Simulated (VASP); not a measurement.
# BW under strain

How does the pressure of BW answer to a change of volume? The bands are shown for each cell. All runs use LDA. Left out of this account: 1 further run (fields: a reference on another mesh). The start is a computed cell from the Materials Project.

Program: VASP 6.6.1. Level of theory: LDA; plane waves and PAW (B, W). Results are calculated unless marked as measured.

**1. The structure**

Symmetry: Cmcm, No. 63, orthorhombic system. Conventional cell: a = 3.162 Å, b = 8.482 Å, c = 3.095 Å, α = 90.00°, β = 90.00°, γ = 90.00°. Nearest to B lie 2 B at 1.86 Å and 7 W at 2.32 to 2.50 Å. Nearest to W lie 7 B at 2.32 to 2.50 Å. Farther neighbours are not listed.

Coordinates:

```
B W
1.0
     1.58091   -4.24112    0.00000
     1.58091    4.24112    0.00000
     0.00000    0.00000    3.09513
B W
2 2
Direct
  0.56102 0.43898 0.25000
  0.43898 0.56102 0.75000
  0.85539 0.14461 0.25000
  0.14461 0.85539 0.75000
```

**2. Bands, cell as listed**

Levels along the symmetry lines show where the bands peak and cross; KPOINTS_OPT computes them in the converged potential. LDA, the lowest rung, knows the local density alone.

File INCAR:

```
SYSTEM = BW
PREC = Accurate
ENCUT = 420
EDIFF = 1E-06
NELM = 100
ISMEAR = -1
SIGMA = 0.05
LREAL = .FALSE.
ALGO = Normal
GGA = CA
NBANDS = 23
LASPH = .TRUE.
LORBIT = 11
LWAVE = .FALSE.
LCHARG = .FALSE.
KPAR = 4
```

File POSCAR:

```
BW
1.0
    1.5809060600     -4.2411156800      0.0000000000
    1.5809060600      4.2411156800      0.0000000000
    0.0000000000      0.0000000000      3.0951265000
B W
2 2
Direct
    0.5610218400      0.4389781600      0.2500000000
    0.4389781600      0.5610218400      0.7500000000
    0.8553852300      0.1446147700      0.2500000000
    0.1446147700      0.8553852300      0.7500000000
```

File KPOINTS:

```
Automatic mesh
0
Gamma
10 10 10
0 0 0
```

File KPOINTS_OPT:

```
Line mode
16
Line-mode
Reciprocal
  0.00000000   0.00000000   0.00000000 GAMMA
  0.28473697   0.28473697   0.00000000 X

  0.28473697   0.28473697   0.00000000 X
  0.00000000   0.50000000   0.00000000 S

  0.00000000   0.50000000   0.00000000 S
  0.00000000   0.50000000   0.50000000 R

  0.00000000   0.50000000   0.50000000 R
  0.28473697   0.28473697   0.50000000 A

  0.28473697   0.28473697   0.50000000 A
  0.00000000   0.00000000   0.50000000 Z

  0.00000000   0.00000000   0.50000000 Z
  0.00000000   0.00000000   0.00000000 GAMMA

  0.00000000   0.00000000   0.00000000 GAMMA
 -0.50000000   0.50000000   0.00000000 Y

 -0.50000000   0.50000000   0.00000000 Y
 -0.28473697   0.71526303   0.00000000 X1

 -0.28473697   0.71526303   0.00000000 X1
 -0.28473697   0.71526303   0.50000000 A1

 -0.28473697   0.71526303   0.50000000 A1
 -0.50000000   0.50000000   0.50000000 T

 -0.50000000   0.50000000   0.50000000 T
 -0.50000000   0.50000000   0.00000000 Y

  0.00000000   0.00000000   0.50000000 Z
 -0.50000000   0.50000000   0.50000000 T
```

Potentials, in the order of the species: B and W (LDA family, release 64).

Run with:

```console
> mpirun -np 4 vasp_std
```

Output:

```text
[banner, memory and clock lines left out]
running    4 mpi-ranks, on    1 nodes
 distrk:  each k-point on    1 cores,    4 groups
 distr:  one band on    1 cores,    1 groups

 POSCAR found type information on POSCAR B W
 POSCAR found :  2 types and       4 ions
 LDA part: xc-table for (Slater(with rela. corr.)+CA(PZ))
 , standard interpolation
 POSCAR, INCAR and KPOINTS ok, starting setup
 FFT: planning ... GRIDC
 FFT: planning ... GRID_SOFT
 FFT: planning ... GRID
 WAVECAR not read
 entering main loop
       N       E                     dE             d eps       ncg     rms          rms(c)
DAV:   1     0.216976878532E+02    0.21698E+02   -0.68560E+03  8556   0.596E+02
DAV:   2    -0.471387406840E+02   -0.68836E+02   -0.64424E+02 10441   0.162E+02
DAV:   3    -0.492084026947E+02   -0.20697E+01   -0.20415E+01 10443   0.236E+01
DAV:   4    -0.492145388473E+02   -0.61362E-02   -0.61343E-02  9495   0.141E+00
DAV:   5    -0.492145577768E+02   -0.18929E-04   -0.18928E-04 10490   0.734E-02    0.408E+01
DAV:   6    -0.451607968606E+02    0.40538E+01   -0.45706E+00 10293   0.145E+01    0.135E+01
DAV:   7    -0.450102829810E+02    0.15051E+00   -0.93180E-01  9292   0.491E+00    0.760E+00
DAV:   8    -0.449583437296E+02    0.51939E-01   -0.58875E-02 10055   0.130E+00    0.361E-01
DAV:   9    -0.449555908813E+02    0.27528E-02   -0.87008E-03  9403   0.491E-01    0.500E-01
DAV:  10    -0.449552934331E+02    0.29745E-03   -0.52080E-04 10460   0.122E-01    0.166E-01
DAV:  11    -0.449552812223E+02    0.12211E-04   -0.41519E-05  9694   0.327E-02    0.124E-02
DAV:  12    -0.449552797997E+02    0.14227E-05   -0.66759E-06 10096   0.121E-02    0.235E-03
DAV:  13    -0.449552798008E+02   -0.11473E-08   -0.17644E-07  5279   0.236E-03
   1 F= -.44955280E+02 E0= -.44948742E+02  d E =-.130761E-01
 Start KPOINTS_OPT (optional k-point list driver)
k-point batch [1-186\192]
       N       E                     dE             ncg
DAV:   1     0.265483555034E+05   -0.65551E+05     8556
DAV:   2     0.137225208321E+05   -0.12826E+05    10385
DAV:   3     0.133333426213E+05   -0.38918E+03    10597
DAV:   4     0.133320488890E+05   -0.12937E+01     9502
DAV:   5     0.133320425802E+05   -0.63089E-02    10773
DAV:   6     0.133320425291E+05   -0.51128E-04     9192
DAV:   7     0.133320425282E+05   -0.89061E-06     9107
k-point batch [187-192\192]
       N       E                     dE             ncg
DAV:   1     0.931738542640E+05   -0.29466E+04      276
DAV:   2     0.927672732720E+05   -0.40658E+03      339
DAV:   3     0.927561108329E+05   -0.11162E+02      346
DAV:   4     0.927560771685E+05   -0.33664E-01      327
DAV:   5     0.927560770192E+05   -0.14928E-03      361
DAV:   6     0.927560770181E+05   -0.10931E-05      349
DAV:   7     0.927560770181E+05   -0.80036E-08      298
```

Run time: 24 s. Hardware: 4 MPI ranks of Intel Xeon 6975P-C (Granite Rapids), shared host; peak memory 1.1 GiB.

The logs omit lines about the potential files and the build; timing stands in the text.

OUTCAR, selected parts (step 2):

```text
ion  position               nearest neighbor table
   1  0.561  0.439  0.250-   2 1.86   2 1.86   4 2.32   4 2.32   4 2.32   4 2.32   3 2.35   3 2.35
                             3 2.50
   2  0.439  0.561  0.750-   1 1.86   1 1.86   3 2.32   3 2.32   3 2.32   3 2.32   4 2.35   4 2.35
                             4 2.50
   3  0.855  0.145  0.250-   2 2.32   2 2.32   2 2.32   2 2.32   1 2.35   1 2.35   1 2.50   4 2.84
                             4 2.84   4 2.84   4 2.84   4 2.90   4 2.90
   4  0.145  0.855  0.750-   1 2.32   1 2.32   1 2.32   1 2.32   2 2.35   2 2.35   2 2.50   3 2.84
                             3 2.84   3 2.84   3 2.84   3 2.90   3 2.90

  LATTYP: Found a base centered orthorhombic cell.
 ALAT       =     3.1618121200
 B/A-ratio  =     2.6827120139
 C/A-ratio  =     0.9789090504

 Subroutine GETGRP returns: Found  8 space group operations
 (whereof  4 operations were pure point group operations)

The static configuration has the point symmetry C_2h.
 The point group associated with its full space group is D_2h.

 Found    186 irreducible k-points:

   k-points           NKPTS =    186   k-points in BZ     NKDIM =    186   number of bands    NBANDS=     23

   dimension x,y,z NGX =    30 NGY =   30 NGZ =   24
   dimension x,y,z NGXF=    60 NGYF=   60 NGZF=   48

   ENCUT  =  420.0 eV  30.87 Ry    5.56 a.u.   7.56  7.56  5.17*2*pi/ulx,y,z

   NELECT =      18.0000    total number of electrons

 k-points in reciprocal lattice and weights: Automatic mesh
   0.00000000  0.00000000  0.00000000       0.001
   0.10000000 -0.00000000  0.00000000       0.004
   0.20000000 -0.00000000  0.00000000       0.004
   0.30000000  0.00000000  0.00000000       0.004
   0.40000000  0.00000000  0.00000000       0.004
   0.50000000 -0.00000000  0.00000000       0.002
   0.10000000  0.10000000  0.00000000       0.002
   0.20000000  0.10000000  0.00000000       0.004
   0.30000000  0.10000000  0.00000000       0.004
[...]
-0.40000000  0.40000000  0.50000000       0.002
   0.50000000  0.50000000  0.50000000       0.001

 average (electrostatic) potential at core
       1 -29.3445       2 -29.3445       3 -37.1325       4 -37.1325

 E-fermi :   9.3765

 k-point     1 :       0.0000    0.0000    0.0000
  band No.  band energies     occupation
    ...
      6       4.8411      2.00000
      7       6.5600      2.00000
      8       8.0722      2.00000
      9       8.6682      2.00000
     10       9.3361      1.38372
     11      10.5092      0.00000
     12      10.5165      0.00000
     13      11.6118      0.00000
     14      13.4349      0.00000
     15      13.5323      0.00000
    ...

 k-point     2 :       0.1000   -0.0000    0.0000
  band No.  band energies     occupation
    ...
      6       5.7083      2.00000
      7       6.8068      2.00000
      8       7.8389      2.00000
      9       7.8980      2.00000
     10       8.8362      1.99996
     11      10.2860      0.00000
     12      11.5300      0.00000
     13      12.1876      0.00000
     14      12.8350      0.00000
     15      14.2154      0.00000
    ...

 k-point     3 :       0.2000   -0.0000    0.0000
  band No.  band energies     occupation
    ...
      6       6.0138      2.00000
      7       7.0159      2.00000
      8       7.3067      2.00000
      9       8.1021      2.00000
     10       8.1214      2.00000
     11       9.6707      0.00555
     12      12.0791      0.00000
     13      12.4872      0.00000
     14      13.3587      0.00000
     15      15.1019      0.00000
    ...

  Total       -2.4661097     -2.4894381     -2.7308124      0.0000000      0.0000000      0.0000000
  in kB      -95.1981261    -96.0986606   -105.4163239      0.0000000      0.0000000      0.0000000
  external PRESSURE =     -98.9043702 kB  Pullay stress =       0.0000000 kB

  energy-cutoff  :      420.00
  volume of cell :       41.50
      direct lattice vectors                 reciprocal lattice vectors
     1.580906060 -4.241115680  0.000000000     0.316274327 -0.117893507  0.000000000
     1.580906060  4.241115680  0.000000000     0.316274327  0.117893507  0.000000000
     0.000000000  0.000000000  3.095126500     0.000000000  0.000000000  0.323088572

 POSITION                                       TOTAL-FORCE (eV/Angst)
 -----------------------------------------------------------------------------------
      1.58091     -0.51760      0.77378         0.000000      0.030547     -0.000000
      1.58091      0.51760      2.32134         0.000000     -0.030547      0.000000
      1.58091     -3.01446      0.77378         0.000000      0.046044     -0.000000
      1.58091      3.01446      2.32134         0.000000     -0.046044     -0.000000
 -----------------------------------------------------------------------------------
    total drift:                                0.000000     -0.000000      0.000000

  FREE ENERGIE OF THE ION-ELECTRON SYSTEM (eV)
  ---------------------------------------------------
  free  energy   TOTEN  =       -44.9552798008 eV

  energy  without entropy=      -44.9422037443  energy(sigma->0) =      -44.94874177

 total charge
# of ion       s       p       d       tot
------------------------------------------
    1        0.660   1.256   0.000   1.916
    2        0.660   1.256   0.000   1.916
    3        0.584   0.759   4.413   5.756
    4        0.584   0.759   4.413   5.756
--------------------------------------------------
tot          2.488   4.030   8.826  15.344

[... 3 further parts left out ...]
```

Spin-orbit coupling is off here; with elements this heavy it splits and shifts levels by tenths of an eV or more. At this level the cell is under a tension of 9.9 GPa, so at these settings it is away from equilibrium. The data set W keeps the semicore shell frozen, which is cheaper and a little less accurate.

This step gave:

* electronic steps: 13
* electrons: 18
* bands: 23
* irreducible k points: 186
* symmetry operations: 8
* free energy (TOTEN): -44.96 eV
* energy at zero smearing: -44.95 eV
* Fermi energy: 9.377 eV
* pressure: -9.890 GPa
* metallic: yes

Electronic bands along the path, in eV, zero at the Fermi level; # counts the bands kept:

| point | #5 | #6 | #7 | #8 | #9 | #10 | #11 | #12 |
| --- | --- | --- | --- | --- | --- | --- | --- | --- |
| Γ | -4.54 | -2.82 | -1.30 | -0.71 | -0.04 | 1.13 | 1.14 | 2.24 |
| 0.47 of the way | -2.86 | -2.62 | -2.13 | -1.93 | -0.70 | -0.02 | 2.14 | 3.57 |
| X | -3.98 | -2.50 | -2.48 | -1.53 | -0.69 | 1.35 | 2.28 | 2.39 |
| 0.53 of the way | -4.11 | -2.88 | -2.42 | -1.07 | -0.45 | 1.40 | 1.85 | 2.34 |
| S | -4.34 | -3.12 | -2.42 | -0.67 | -0.07 | 1.37 | 1.42 | 2.34 |
| 0.47 of the way | -4.95 | -3.80 | -3.36 | 0.24 | 1.35 | 1.67 | 2.41 | 3.44 |
| R | -5.19 | -3.12 | -3.12 | 2.18 | 2.18 | 2.72 | 2.72 | 5.64 |
| 0.53 of the way | -5.14 | -3.02 | -3.02 | 1.92 | 1.92 | 2.66 | 2.66 | 5.47 |
| A | -5.05 | -2.94 | -2.94 | 1.54 | 1.54 | 2.60 | 2.60 | 5.31 |
| 0.47 of the way | -5.17 | -4.10 | -4.10 | 2.41 | 2.41 | 2.57 | 2.57 | 4.46 |
| Z | -5.16 | -3.75 | -3.75 | 2.13 | 2.13 | 2.37 | 2.37 | 3.29 |
| 0.47 of the way | -3.98 | -3.93 | -3.53 | -0.22 | 1.12 | 1.35 | 1.61 | 2.36 |
| Γ | -4.54 | -2.82 | -1.30 | -0.71 | -0.04 | 1.13 | 1.14 | 2.24 |
| 0.47 of the way | -4.61 | -3.26 | -0.62 | -0.56 | -0.40 | 0.44 | 1.63 | 2.83 |
| Y | -4.70 | -3.61 | -0.68 | -0.22 | 0.82 | 0.96 | 2.05 | 2.07 |
| 0.47 of the way | -4.15 | -3.83 | -1.03 | -0.08 | 0.04 | 0.84 | 1.34 | 1.55 |
| X1 | -3.98 | -2.50 | -2.48 | -1.53 | -0.69 | 1.35 | 2.28 | 2.39 |
| 0.47 of the way | -4.76 | -3.63 | -3.40 | -0.69 | 1.50 | 1.57 | 2.31 | 3.97 |
| A1 | -5.05 | -2.94 | -2.94 | 1.54 | 1.54 | 2.60 | 2.60 | 5.31 |
| 0.47 of the way | -4.16 | -3.24 | -3.24 | -0.87 | -0.87 | 2.32 | 2.32 | 3.44 |
| T | -3.94 | -3.32 | -3.32 | -1.16 | -1.16 | 0.04 | 0.04 | 2.47 |
| 0.47 of the way | -4.17 | -2.88 | -1.78 | -1.36 | -0.70 | -0.28 | 1.21 | 2.45 |
| Y | -4.70 | -3.61 | -0.68 | -0.22 | 0.82 | 0.96 | 2.05 | 2.07 |
| jump to Z | -5.16 | -3.75 | -3.75 | 2.13 | 2.13 | 2.37 | 2.37 | 3.29 |
| 0.47 of the way | -4.75 | -3.80 | -3.80 | 0.56 | 0.56 | 1.78 | 1.78 | 2.41 |
| T | -3.94 | -3.32 | -3.32 | -1.16 | -1.16 | 0.04 | 0.04 | 2.47 |

Of the projections kept (B, W), the largest for each band there; the rest of the weight can lie on other orbitals:

| point | #5 | #6 | #7 | #8 | #9 | #10 | #11 | #12 |
| --- | --- | --- | --- | --- | --- | --- | --- | --- |
| Γ | W 0.58 | W 0.98 | W 0.96 | W 0.72 | W 1.00 | W 0.97 | W 1.00 | W 0.85 |
| X | W 0.73 | W 0.94 | W 0.91 | W 0.89 | W 0.94 | W 0.93 | W 0.98 | W 0.95 |
| S | W 0.78 | W 0.94 | W 0.92 | W 0.94 | W 0.94 | W 0.88 | W 0.92 | W 0.98 |
| R | W 0.68 | W 0.91 | W 0.91 | W 0.97 | W 0.97 | W 0.99 | W 0.99 | W 0.84 |
| A | W 0.76 | W 0.85 | W 0.85 | W 0.92 | W 0.92 | W 1.00 | W 1.00 | W 0.90 |
| Z | W 0.78 | W 0.79 | W 0.79 | W 0.99 | W 0.99 | W 0.93 | W 0.93 | W 0.79 |

There is no gap at this level.

(Part 1 of 4 ends here.)

[Lines on the potential files, build, host, timing and source positions are cut from VASP's logs without a mark.]

[Logs are printed without paths, hosts, clocks, repeated set-up lines and the standing remarks that a program may print on its own settings, such as how far it seeks lower states.]

[Hosts, paths, dates, database ids (printed as entryN), source tags and the programs' standing remarks are cut or masked in the printed files.]

[A measured line is paired with the nearest computed mode of its activity, which favours agreement.]

[In band tables of VASP the shares of atoms and orbitals are scaled to a sum of 1 inside the atoms' spheres.]
